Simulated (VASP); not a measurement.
Method: r2SCAN meta-GGA, VASP's PBE PAW potentials (set 64) (plane waves; VASP 6.6.1).

A VASP calculation is set up with these files.

KPOINTS:
```
Regular mesh
0
Gamma
  10 10 10
```

File POSCAR:
```
Sn
1
    0.0000000000     3.2823281959     3.2823281959
    3.2823281959     0.0000000000     3.2823281959
    3.2823281959     3.2823281959     0.0000000000
Sn
2
Direct
  0.0000000000   0.0000000000   0.0000000000
  0.2500000000   0.2500000000   0.2500000000
```

INCAR:
```
# general
SYSTEM  = Sn
PREC    = Accurate
ENCUT   = 480
LREAL   = F
LASPH   = T

# electronic loop
EDIFF   = 1E-7
NELM    = 100
ALGO    = Normal
LMAXMIX = 4
LMIXTAU = T

# smearing
ISMEAR  = 1
SIGMA   = 0.1

# functional
METAGGA = R2SCAN

# ions
ISIF    = 2

# output
LWAVE   = F
LCHARG  = F
```

POTCAR, in this order: Sn_d (PBE.64 set). Program: vasp_std.

What VASP printed:

### OSZICAR
```
       N       E                     dE             d eps       ncg     rms          rms(c)
DAV:   1     0.162101646563E+03    0.16210E+03   -0.14812E+04  1692   0.215E+03
DAV:   2    -0.331579217058E+02   -0.19526E+03   -0.19286E+03  1694   0.435E+02
DAV:   3    -0.530151500434E+02   -0.19857E+02   -0.19660E+02  1904   0.148E+02
DAV:   4    -0.536890528412E+02   -0.67390E+00   -0.67260E+00  1912   0.296E+01
DAV:   5    -0.537159386829E+02   -0.26886E-01   -0.26885E-01  2338   0.547E+00    0.473E+00
DAV:   6    -0.496134925410E+02    0.41024E+01   -0.13970E+00  1838   0.218E+01    0.228E+00
DAV:   7    -0.490238746327E+02    0.58962E+00   -0.51337E-01  1758   0.890E+00    0.895E-01
DAV:   8    -0.495476440694E+02   -0.52377E+00   -0.37948E-01  1704   0.594E+00    0.384E-01
DAV:   9    -0.494803743560E+02    0.67270E-01   -0.20958E-02  1754   0.132E+00    0.265E-01
DAV:  10    -0.494785568536E+02    0.18175E-02   -0.26349E-03  1754   0.541E-01    0.236E-01
DAV:  11    -0.494844721414E+02   -0.59153E-02   -0.51321E-03  1700   0.799E-01    0.517E-02
DAV:  12    -0.494917505419E+02   -0.72784E-02   -0.24958E-03  1696   0.532E-01    0.314E-02
DAV:  13    -0.494923043464E+02   -0.55380E-03   -0.12913E-04  1886   0.102E-01    0.275E-02
DAV:  14    -0.494929827615E+02   -0.67842E-03   -0.29953E-04  1692   0.197E-01    0.701E-03
DAV:  15    -0.494929504231E+02    0.32338E-04   -0.47941E-05  1740   0.666E-02    0.436E-03
DAV:  16    -0.494930041333E+02   -0.53710E-04   -0.21327E-05  1694   0.394E-02    0.121E-03
DAV:  17    -0.494930088373E+02   -0.47040E-05   -0.13478E-06  1390   0.136E-02    0.142E-03
DAV:  18    -0.494930088374E+02   -0.54570E-10   -0.46257E-08  1058   0.291E-03
   1 F= -.49493009E+02 E0= -.49493027E+02  d E =0.546210E-04
```

### OUTCAR
```
------------------------ aborting loop because EDIFF is reached ----------------------------------------
  FORCE on cell =-STRESS in cart. coord.  units (eV):
  Direction    XX          YY          ZZ          XY          YZ          ZX
  --------------------------------------------------------------------------------------
  Total        0.0039609      0.0039609      0.0039609      0.0000000      0.0000000      0.0000000
  in kB        0.0897270      0.0897270      0.0897270      0.0000000      0.0000000      0.0000000
  external PRESSURE =       0.0897270 kB  Pullay stress =       0.0000000 kB
  volume of cell :       70.73
      direct lattice vectors                 reciprocal lattice vectors
     0.000000000  3.282328196  3.282328196    -0.152330898  0.152330898  0.152330898
     3.282328196  0.000000000  3.282328196     0.152330898 -0.152330898  0.152330898
     3.282328196  3.282328196  0.000000000     0.152330898  0.152330898 -0.152330898
 POSITION                                       TOTAL-FORCE (eV/Angst)
 -----------------------------------------------------------------------------------
      0.00000      0.00000      0.00000        -0.000000     -0.000000     -0.000000
      1.64116      1.64116      1.64116         0.000000      0.000000      0.000000
 -----------------------------------------------------------------------------------
    total drift:                                0.000000      0.000000      0.000000
  FREE ENERGIE OF THE ION-ELECTRON SYSTEM (eV)
  ---------------------------------------------------
  free  energy   TOTEN  =       -49.4930088374 eV

  energy  without entropy=      -49.4930634584  energy(sigma->0) =      -49.49302704
```
(Selected blocks of OUTCAR.)

### OUTCAR
```
 val. band max:        5.2221031579   @ k =   0.0000   0.0000   0.0000

 cond. band min:       5.2833331712   @ k =   0.5000   0.0000   0.0000


 Fermi energy:         5.2294302385

 k-point     1 :       0.0000    0.0000    0.0000
  band No.  band energies     occupation
      1     -17.1196      2.00000
      2     -17.1196      2.00000
      3     -17.1196      2.00000
      4     -17.0577      2.00000
      5     -17.0577      2.00000
      6     -16.7620      2.00000
      7     -16.7620      2.00000
      8     -16.7620      2.00000
      9     -16.7467      2.00000
     10     -16.7467      2.00000
     11      -5.6792      2.00000
     12       4.6059      2.00000
     13       5.2221      1.12382
     14       5.2221      1.12365
     15       5.2221      1.12365
     16       7.4358      0.00000
     17       7.4358      0.00000
     18       7.4358      0.00000

 k-point     2 :       0.1000    0.0000    0.0000
  band No.  band energies     occupation
      1     -17.1268      2.00000
      2     -17.1268      2.00000
      3     -17.1172      2.00000
      4     -17.0477      2.00000
      5     -17.0477      2.00000
      6     -16.7756      2.00000
      7     -16.7756      2.00000
      8     -16.7649      2.00000
      9     -16.7349      2.00000
     10     -16.7349      2.00000
     11      -5.5804      2.00000
     12       3.3676      2.00000
     13       5.0277      2.01510
     14       5.0277      2.01510
     15       5.8081     -0.00000
     16       7.6884      0.00000
     17       7.6884      0.00000
     18       7.8916      0.00000

 k-point     3 :       0.2000    0.0000    0.0000
  band No.  band energies     occupation
      1     -17.1390      2.00000
      2     -17.1390      2.00000
      3     -17.1110      2.00000
      4     -17.0284      2.00000
      5     -17.0284      2.00000
      6     -16.7930      2.00000
      7     -16.7930      2.00000
      8     -16.7726      2.00000
      9     -16.7215      2.00000
...
```

Unless said otherwise, spin-orbit coupling is left out, though it shifts the bands of the heavy elements here.

The compound is Sn in the diamond structure, grey tin, stable below 13 °C. It was relaxed first. The printed band edges don't mean a gap: the threefold level at Γ is only partly filled, so valence and conduction bands touch there and the gap is zero.
